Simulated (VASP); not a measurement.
Write the native input for VASP 6.6.1 that does the following.

| Item | Value |
| --- | --- |
| Task | single point |
| Functional | LDA |
| Potentials or basis | VASP PAW LDA potentials, release 64 (Si) |
| Cutoff | 520 eV |
| k mesh | 15 × 15 × 8 |
| Occupations | fermi-dirac, width 0.1 eV |
| Spin | no spin polarisation |
| Dipole correction | no |
| Further INCAR settings | ALGO = Normal; EDIFF = 1e-06; NBANDS = 11 |

The structure of Si lies in POSCAR:

```
Si
1.0
    2.5093322161      0.0000000000      0.0000000000
   -1.2546661081      2.1731454457      0.0000000000
    0.0000000000      0.0000000000      4.2495966124
Si
2
Direct
    0.3333333333      0.6666666667      0.2500000000
    0.6666666667      0.3333333333      0.7500000000
```

This isn't the form of Si at room conditions, which is diamond.

One way to write it, as run:

INCAR

```
SYSTEM = Si
  PREC = Accurate
  ENCUT = 520
  EDIFF = 1E-6
  ISMEAR = -1
  SIGMA = 0.1
  LREAL = .False.
  LASPH = .True.
  NELM = 100
  ALGO = Normal
  ISIF = 2
  LWAVE = .False.
  LCHARG = .False.
  NBANDS = 11
```

KPOINTS

```
Automatic mesh
0
Gamma
  15 15 8
  0 0 0
```

Potentials or basis: VASP PAW LDA potentials, release 64 (Si).

Run with:

```console
$ cat potpaw_LDA.64/Si/POTCAR > POTCAR
$ mpirun -np 1 vasp_std > vasp.out
```

It gave:

```yaml
Pressure: 24.8 GPa
Band_gap_on_the_k_mesh: zero (bands 4 and 5 overlap by 14.54 eV)
```

Caveat: the cell stands under pressure.

Wall time 21 s on 1 thread of Intel(R) Xeon(R) Platinum 8488C (Sapphire Rapids) (shared host), peak memory 0.14 GiB.
